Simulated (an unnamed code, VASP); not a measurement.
# Ge4H: VASP beside the unnamed code, part 2 of 2

Wanted: the spread between two codes on one cell, functional and k mesh. The structure shown is the start of the unnamed-code relaxation below; VASP solves that cell, so the two are compared at the walk's first step.

VASP 6.6.1 and the unnamed code.

So far. Step 4 (Side by side): The forces differ by 4.8 meV/Å r.m.s., which is 5.0 % of the r.m.s. force of 0.096 eV/Å (both taken over all components). Where the cell holds vacuum, a pressure given here is an average over it and none of the material.

## (5) the unnamed code: relaxation, PBEsol

Level of this step: the unnamed code beside VASP: Kohn-Sham DFT, plane waves, PBEsol (unnamed code).

The two programs are compared at the cell with which this relaxation starts, whose forces are those of its first step.

The structure compared here is the start of the unnamed-code relaxation; VASP solves that cell, so the two are compared at the walk's first step.

input.yaml reads:

```yaml
crystal:
  lattice:
    - [3.9608020663, 0.0, 0.0]
    - [-1.9804010331, 3.4301552088, 0.0]
    - [0.0, 0.0, 54.6]
  atoms:
    - { symbol: Ge, position: [0.333333333, 0.666666667, 0.4027783385] }
    - { symbol: Ge, position: [0.0, 0.0, 0.4177355171] }
    - { symbol: Ge, position: [0.0, 0.0, 0.4626070536] }
    - { symbol: Ge, position: [0.666666667, 0.333333333, 0.4775642322] }
    - { symbol: Ge, position: [0.666666667, 0.333333333, 0.5224357678] }
    - { symbol: Ge, position: [0.333333333, 0.666666667, 0.5373929464] }
    - { symbol: Ge, position: [0.333333333, 0.666666667, 0.5822644829] }
    - { symbol: Ge, position: [0.0, 0.0, 0.5972216615] }
    - { symbol: H, position: [0.333333333, 0.666666667, 0.3743900601] }
    - { symbol: H, position: [0.0, 0.0, 0.6256099399] }
  periodic: [true, true, false]
kpoints:
  mp_grid: { grid: [6, 6, 1] }
hamiltonian:
  xc: pbesol
  pseudopotentials: { kind: paw, paw: { folder: soft_1 }, xc_functional: pbe }
scf:
  occupations: { method: fermi_dirac, width: 0.02 }
relax:
  f_tol: 0.02
  max_steps: 100
output:
  write_density: true
  write_potential: true
  elf: true
  volumetric_format: npy
```

On the command line:

```
> dft run input.yaml --threads 3 --pin off --max-ram 92160MiB --backend cuda --events-out ev --progress --plain --runs-dir out --devices 1 --max-vram 13GiB
```

Numbers of over 12 decimals in the logs are rounded to 6 here.

Log:

```text
GPUs: using 1 of 1 available (devices: 1).
[...]
GPU FFT provider: cuFFT
GPU libraries: cuBLAS 13.8.2, cuFFT 12.4.0, cuSOLVER 12.3.4
Crystal: 10 atoms, lattice volume = 741.805 Å³
Basis set: ecut = 420 eV, 14631 PW (Γ), exchange–correlation on 54×54×750 points (8 copies of the dense FFT grid, shifted against one another)
Bands: 69, of which v1, the nominal top of the filled ones, is band 57 counted from 1 (56 counted from 0)
[...]
- { symbol: Ge, position: [0.666667, 0.333333, 0.477582] }
    - { symbol: Ge, position: [0.666667, 0.333333, 0.522418] }
    - { symbol: Ge, position: [0.333333, 0.666667, 0.537670] }
    - { symbol: Ge, position: [0.333333, 0.666667, 0.582384] }
    - { symbol: Ge, position: [-4.25585492609254e-17, -1.6907227269593528e-17, 0.596994] }
    - { symbol: H, position: [0.333333, 0.666667, 0.374582] }
    - { symbol: H, position: [-4.255854926092555e-17, -1.692533225374859e-17, 0.625418] }
[key lines of the parts left out:]
SCF converged after 6 iterations
Free energy (F): -34058.626184 eV
Fermi energy:    -3.961655 eV
```

Elapsed: 17 s, on 1 × NVIDIA H100 80GB HBM3 (shared by up to 6 runs) with 3 threads of AMD EPYC 7R13 (Zen 3), shared host; peak memory 1.2 GiB.

## (6) VASP: single point, PBEsol, start cell, pair 2

The same cell, functional, mesh and smearing now go to VASP, with its own data sets.

INCAR reads:

```
SYSTEM = Ge4H
PREC = Accurate
ENCUT = 410
EDIFF = 1E-06
NELM = 120
ISMEAR = -1
SIGMA = 0.02
LREAL = .FALSE.
ALGO = Normal
GGA = PS
NBANDS = 70
LORBIT = 11
LWAVE = .FALSE.
LCHARG = .FALSE.
ISIF = 2
LDIPOL = .TRUE.
IDIPOL = 3
DIPOL = 0.5 0.5 0.5
LVHAR = .TRUE.
LASPH = .TRUE.
GGA_COMPAT = .FALSE.
EFERMI = MIDGAP
NELMDL = -8
KPAR = 2
```

POSCAR reads:

```
Ge4H
1.0
    3.9608020663      0.0000000000      0.0000000000
   -1.9804010331      3.4301552088      0.0000000000
    0.0000000000      0.0000000000     54.6000000000
Ge H
8 2
Direct
    0.3333333537      0.6666666464      0.4027783333
    0.0000000203      0.9999999798      0.4177355128
    0.0000000203      0.9999999798      0.4626070513
    0.6666666870      0.3333333131      0.4775642308
    0.6666666870      0.3333333131      0.5224357692
    0.3333333537      0.6666666464      0.5373929487
    0.3333333537      0.6666666464      0.5822644872
    0.0000000203      0.9999999798      0.5972216667
    0.3333333537      0.6666666464      0.3743900549
    0.0000000203      0.9999999798      0.6256099451
```

KPOINTS reads:

```
Automatic mesh
0
Gamma
6 6 1
0 0 0
```

PAW data sets: Ge_d and H (PBE family, release 64).

On the command line:

```
> mpirun -np 2 vasp_std
```

Log:

```text
[banner, memory and clock lines left out]
running    2 mpi-ranks, on    1 nodes
[...]
[... a notice as in an earlier step ...]

 LDA part: xc-table for (Slater+PW92), standard interpolation
 [... a notice as in an earlier step ...]

 POSCAR, INCAR and KPOINTS ok, starting setup
[...]
entering main loop
       N       E                     dE             d eps       ncg     rms          rms(c)
DAV:   1     0.986011127444E+03    0.98601E+03   -0.53396E+04  1218   0.212E+03
DAV:   2     0.106794352165E+03   -0.87922E+03   -0.85362E+03  1268   0.512E+02
DAV:   3    -0.373533566845E+02   -0.14415E+03   -0.14243E+03  1374   0.187E+02
DAV:   4    -0.461072067045E+02   -0.87539E+01   -0.87183E+01  1154   0.543E+01
[...]
DAV:  26    -0.453826852451E+02   -0.41992E-05   -0.97274E-08   702   0.416E-03    0.211E-04
DAV:  27    -0.453826870557E+02   -0.18106E-05   -0.45941E-08   708   0.305E-03    0.112E-04
DAV:  28    -0.453826877172E+02   -0.66154E-06   -0.37014E-08   698   0.161E-03
   1 F= -.45382688E+02 E0= -.45382688E+02  d E =-.132366E-06
```

From OUTCAR (step 6):

```text
  Total        1.9252539      1.9252539     -0.9369679      0.0000000      0.0000000     -0.0000000
  in kB        4.1582350      4.1582350     -2.0236982      0.0000000      0.0000000     -0.0000000
  external PRESSURE =       2.0975906 kB  Pullay stress =       0.0000000 kB

 POSITION                                       TOTAL-FORCE (eV/Angst)
 -----------------------------------------------------------------------------------
      0.00000      2.28677     21.99170         0.000000      0.000000      0.144994
     -1.98040      3.43016     22.80836         0.000000      0.000000     -0.064981
     -1.98040      3.43016     25.25835         0.000000     -0.000000     -0.175756
      1.98040      1.14339     26.07501         0.000000     -0.000000      0.100414
      1.98040      1.14339     28.52499        -0.000000      0.000000     -0.100414
      0.00000      2.28677     29.34165        -0.000000      0.000000      0.175756
      0.00000      2.28677     31.79164        -0.000000      0.000000      0.064981
     -1.98040      3.43016     32.60830        -0.000000      0.000000     -0.144994
      0.00000      2.28677     20.44170         0.000000      0.000000     -0.007454
     -1.98040      3.43016     34.15830         0.000000      0.000000      0.007454
 -----------------------------------------------------------------------------------
    total drift:                               -0.000491      0.000284     -0.001751

  FREE ENERGIE OF THE ION-ELECTRON SYSTEM (eV)
  ---------------------------------------------------
  free  energy   TOTEN  =       -45.3826877172 eV

  energy  without entropy=      -45.3826875849  energy(sigma->0) =      -45.38268765

[... 1 part as in an earlier step ...]

[... 2 further parts left out ...]
[key lines of the parts left out:]
E-fermi :  -1.7467
```

## (7) Comparison

Forces (eV/Å; atoms numbered as in POSCAR):

| atom | unnamed code x, y, z | VASP x, y, z |
| --- | --- | --- |
| Ge1 | 0.000, 0.000, 0.156 | 0.000, 0.000, 0.145 |
| Ge2 | 0.000, 0.000, -0.062 | 0.000, 0.000, -0.065 |
| Ge3 | 0.000, 0.000, -0.175 | 0.000, 0.000, -0.176 |
| Ge4 | 0.000, 0.000, 0.100 | 0.000, 0.000, 0.100 |
| Ge5 | 0.000, 0.000, -0.100 | 0.000, 0.000, -0.100 |
| Ge6 | 0.000, 0.000, 0.175 | 0.000, 0.000, 0.176 |
| Ge7 | 0.000, 0.000, 0.062 | 0.000, 0.000, 0.065 |
| Ge8 | 0.000, 0.000, -0.156 | 0.000, 0.000, -0.145 |
| H9 | 0.000, 0.000, -0.023 | 0.000, 0.000, -0.007 |
| H10 | 0.000, 0.000, 0.023 | 0.000, 0.000, 0.007 |

The forces differ by 4.9 meV/Å r.m.s., which is 7.4 % of the r.m.s. force of 0.066 eV/Å (both taken over all components). Where the cell holds vacuum, a pressure given here is an average over it and none of the material.

## (8) the unnamed code: relaxation, PBEsol

The two programs are compared at the cell with which this relaxation starts, whose forces are those of its first step.

The structure compared here is the start of the unnamed-code relaxation; VASP solves that cell, so the two are compared at the walk's first step.

input.yaml, as its differences from that of step 5:

```diff
@@ -2,4 +2,4 @@
   lattice:
-    - [3.9608020663, 0.0, 0.0]
-    - [-1.9804010331, 3.4301552088, 0.0]
+    - [4.000810168, 0.0, 0.0]
+    - [-2.000405084, 3.4648032412, 0.0]
     - [0.0, 0.0, 54.6]
@@ -27,6 +27 @@
   max_steps: 100
-output:
-  write_density: true
-  write_potential: true
-  elf: true
-  volumetric_format: npy
```

On the command line:

```
> dft run input.yaml --threads 3 --pin off --max-ram 92160MiB --backend cuda --events-out ev --progress --plain --runs-dir out --devices 1 --max-vram 13GiB
```

Log:

```text
GPUs: using 1 of 1 available (devices: 1).
[...]
GPU FFT provider: cuFFT
GPU libraries: cuBLAS 13.8.2, cuFFT 12.4.0, cuSOLVER 12.3.4
Crystal: 10 atoms, lattice volume = 756.866 Å³
Basis set: ecut = 420 eV, 14955 PW (Γ), exchange–correlation on 54×54×750 points (8 copies of the dense FFT grid, shifted against one another)
Bands: 69, of which v1, the nominal top of the filled ones, is band 57 counted from 1 (56 counted from 0)
[...]
- { symbol: Ge, position: [-4.258623578302956e-17, -1.702341968369104e-17, 0.462580] }
    - { symbol: Ge, position: [0.666667, 0.333333, 0.477558] }
    - { symbol: Ge, position: [0.666667, 0.333333, 0.522442] }
    - { symbol: Ge, position: [0.333333, 0.666667, 0.537420] }
    - { symbol: Ge, position: [0.333333, 0.666667, 0.582187] }
[...]
- { symbol: H, position: [0.333333, 0.666667, 0.375052] }
    - { symbol: H, position: [-4.3227204567320313e-17, -1.702341968369104e-17, 0.624948] }
[key lines of the parts left out:]
SCF converged after 2 iterations
Free energy (F): -34058.656534 eV
Fermi energy:    -4.133097 eV
```

Run time: 9 s. Hardware: 1 × NVIDIA H100 80GB HBM3 (shared by up to 6 runs) with 3 threads of AMD EPYC 7R13 (Zen 3), shared host; peak memory 1.1 GiB.

## (9) VASP: single point, PBEsol, start cell, pair 3

The same cell, functional, mesh and smearing now go to VASP, with its own data sets.

INCAR is that of step 6.

POSCAR reads:

```
Ge4H
1.0
    4.0008101680      0.0000000000      0.0000000000
   -2.0004050840      3.4648032412      0.0000000000
    0.0000000000      0.0000000000     54.6000000000
Ge H
8 2
Direct
    0.3333333085      0.6666666916      0.4027783333
    0.9999999751      0.0000000250      0.4177355128
    0.9999999751      0.0000000250      0.4626070513
    0.6666666418      0.3333333583      0.4775642308
    0.6666666418      0.3333333583      0.5224357692
    0.3333333085      0.6666666916      0.5373929487
    0.3333333085      0.6666666916      0.5822644872
    0.9999999751      0.0000000250      0.5972216667
    0.3333333085      0.6666666916      0.3743900549
    0.9999999751      0.0000000250      0.6256099451
```

KPOINTS is that of step 6.

On the command line:

```
> mpirun -np 2 vasp_std
```

Log:

```text
[... set-up lines as in an earlier step ...]
 entering main loop
       N       E                     dE             d eps       ncg     rms          rms(c)
DAV:   1     0.987757768811E+03    0.98776E+03   -0.53785E+04  1248   0.211E+03
DAV:   2     0.106675715415E+03   -0.88108E+03   -0.85688E+03  1260   0.517E+02
DAV:   3    -0.372822215853E+02   -0.14396E+03   -0.14277E+03  1344   0.186E+02
DAV:   4    -0.460747126888E+02   -0.87925E+01   -0.87547E+01  1154   0.541E+01
[...]
DAV:  26    -0.454080340563E+02   -0.62610E-05   -0.28844E-07   698   0.511E-03    0.185E-04
DAV:  27    -0.454080352312E+02   -0.11748E-05   -0.94062E-08   730   0.361E-03    0.157E-04
DAV:  28    -0.454080356340E+02   -0.40283E-06   -0.27935E-08   690   0.205E-03
   1 F= -.45408036E+02 E0= -.45408034E+02  d E =-.296655E-05
```

Hardware: 2 MPI ranks of Intel Xeon Platinum 8375C at 2.90GHz (Ice Lake), shared host.

From OUTCAR (step 9):

```text
  Total       -0.4448413     -0.4448413     -1.2295353      0.0000000      0.0000000      0.0000000
  in kB       -0.9416651     -0.9416651     -2.6027498      0.0000000      0.0000000      0.0000000
  external PRESSURE =      -1.4953600 kB  Pullay stress =       0.0000000 kB

 POSITION                                       TOTAL-FORCE (eV/Angst)
 -----------------------------------------------------------------------------------
     -0.00000      2.30987     21.99170        -0.000000      0.000000      0.256960
      4.00081      0.00000     22.80836         0.000000     -0.000000     -0.173630
      4.00081      0.00000     25.25835         0.000000     -0.000000     -0.069855
      2.00040      1.15493     26.07501        -0.000000      0.000000     -0.004952
      2.00040      1.15493     28.52499         0.000000     -0.000000      0.004952
     -0.00000      2.30987     29.34165        -0.000000      0.000000      0.069855
     -0.00000      2.30987     31.79164        -0.000000      0.000000      0.173630
      4.00081      0.00000     32.60830         0.000000     -0.000000     -0.256960
     -0.00000      2.30987     20.44170        -0.000000      0.000000     -0.015163
      4.00081      0.00000     34.15830         0.000000     -0.000000      0.015163
 -----------------------------------------------------------------------------------
    total drift:                                0.000611     -0.000354     -0.001351

  FREE ENERGIE OF THE ION-ELECTRON SYSTEM (eV)
  ---------------------------------------------------
  free  energy   TOTEN  =       -45.4080356340 eV

  energy  without entropy=      -45.4080326674  energy(sigma->0) =      -45.40803415

[... 1 part as in an earlier step ...]

[... 2 further parts left out ...]
[key lines of the parts left out:]
E-fermi :  -1.8997
```

## (10) Comparison

Forces (eV/Å; atoms numbered as in POSCAR):

| atom | unnamed code x, y, z | VASP x, y, z |
| --- | --- | --- |
| Ge1 | 0.000, 0.000, 0.269 | 0.000, 0.000, 0.257 |
| Ge2 | 0.000, 0.000, -0.171 | 0.000, 0.000, -0.174 |
| Ge3 | 0.000, 0.000, -0.067 | 0.000, 0.000, -0.070 |
| Ge4 | 0.000, 0.000, -0.006 | 0.000, 0.000, -0.005 |
| Ge5 | 0.000, 0.000, 0.006 | 0.000, 0.000, 0.005 |
| Ge6 | 0.000, 0.000, 0.067 | 0.000, 0.000, 0.070 |
| Ge7 | 0.000, 0.000, 0.171 | 0.000, 0.000, 0.174 |
| Ge8 | 0.000, 0.000, -0.269 | 0.000, 0.000, -0.257 |
| H9 | 0.000, 0.000, -0.030 | 0.000, 0.000, -0.015 |
| H10 | 0.000, 0.000, 0.030 | 0.000, 0.000, 0.015 |

The forces differ by 5.1 meV/Å r.m.s., which is 6.2 % of the r.m.s. force of 0.082 eV/Å (both taken over all components). Where the cell holds vacuum, a pressure given here is an average over it and none of the material.

## (11) Outcome

```yaml
r_m_s_force_difference_single_point_pbesol_start_cell_pair_1: 4.8 meV/Å
r_m_s_force_difference_single_point_pbesol_start_cell_pair_2: 4.9 meV/Å
r_m_s_force_difference_single_point_pbesol_start_cell_pair_3: 5.1 meV/Å
```

In words: The r.m.s. force difference is 5.1 meV/Å (single point, PBEsol, start cell, pair 3), within the 12 meV/Å picked in this series as the mark of a large difference. 10 further pairs of this series are not shown here. Such differences can come from data sets, numerical settings and the points named under the comparisons, not from the functional's error against experiment.

[Lines on the potential files, build, host, timing and source positions are cut from VASP's logs without a mark.]

[Logs are printed without paths, hosts, clocks, repeated set-up lines and the standing remarks that a program may print on its own settings, such as how far it seeks lower states.]

[Hosts, paths, dates, database ids (printed as entryN), source tags and the programs' standing remarks are cut or masked in the printed files.]

[VASP runs that did not converge can be left out without a line of their own.]
